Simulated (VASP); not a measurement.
Runs of VASP 6.6.1 on NaCr. It takes space group Pm-3m (No. 221, cubic). Conventional cell: a = 3.264 Å, b = 3.264 Å, c = 3.264 Å, α = 90.00°, β = 90.00°, γ = 90.00°. Na (site symmetry m-3m) is surrounded by 8 Cr at 2.83 Å. Cr (site symmetry m-3m) is surrounded by 8 Na at 2.83 Å. The cell was built by a generator and needn't be a form met in nature.

| task | level | U | cell | k mesh | cutoff (eV) | smearing | other keys | gap on the mesh (eV) | pressure (GPa) | moment (μB) |
| --- | --- | --- | --- | --- | --- | --- | --- | --- | --- | --- |
| single point | PBEsol+U | Cr d U = 6.2 eV | as given | 8 × 8 × 8 | 520 | gaussian 0.1 eV | - | none | 17.3 | 5.13 |
| phonons | r2SCAN | - | relaxed | 6 × 6 × 6 | 600 | methfessel-paxton 0.1 eV | - | - | - | 5.10 |
| relaxation of the atoms | PBEsol | - | atoms relaxed | 8 × 8 × 8 | 520 | methfessel-paxton 0.2 eV | - | none | 13.2 | (a) |
| relaxation of cell and atoms | r2SCAN+D3(BJ) | - | relaxed | 8 × 8 × 8 | 600 | methfessel-paxton 0.1 eV | - | none | 0.1 | 5.09 |
| electron localisation function | r2SCAN+D3(BJ)+U | Cr d U = 4 eV | as given | 8 × 8 × 8 | 450 | fermi-dirac 0.02 eV | ENCUT = 450; AMIX = 0.2; BMIX = 0.0001; AMIX_MAG = 0.8; … | none | (b) | 5.10 |

Alike in all rows: potentials or basis VASP PAW PBE potentials, release 64 (Na_pv, Cr_pv); spin collinear, ferromagnetic start.

Q: Estimate the missing entries.

A: (a) 4.54; (b) 17.7.

Caveats: the PAW data sets were made with another functional, which shifts forces and pressure a little; the U is typed as a test and isn't derived for this compound (some runs); pairwise dispersion overbinds metals, which lowers pressure and volume (some runs); the relaxation stopped at its first step, so nothing moved (some runs).

A gap of «none» marks a metal or a gap under the smearing width.

Run times: 5 timed runs behind this took 30 s to 35 min of wall time each (median 3.5 min), on one MPI rank of Intel Xeon Platinum 8175M (Skylake/Cascade Lake) or Intel Xeon Platinum 8259CL (Skylake/Cascade Lake). Of these: PBEsol relaxation (2 atoms), 30 s; PBEsol+U single point (2 atoms), 37 s; r2SCAN+D3(BJ) cell relaxation (2 atoms), 9.8 min; r2SCAN phonon run, 35 min. Launch command of the longest: `mpirun -np 1 vasp_std > vasp.out`. This isn't a like-for-like benchmark. The hosts were shared with other jobs, which can slow a run.
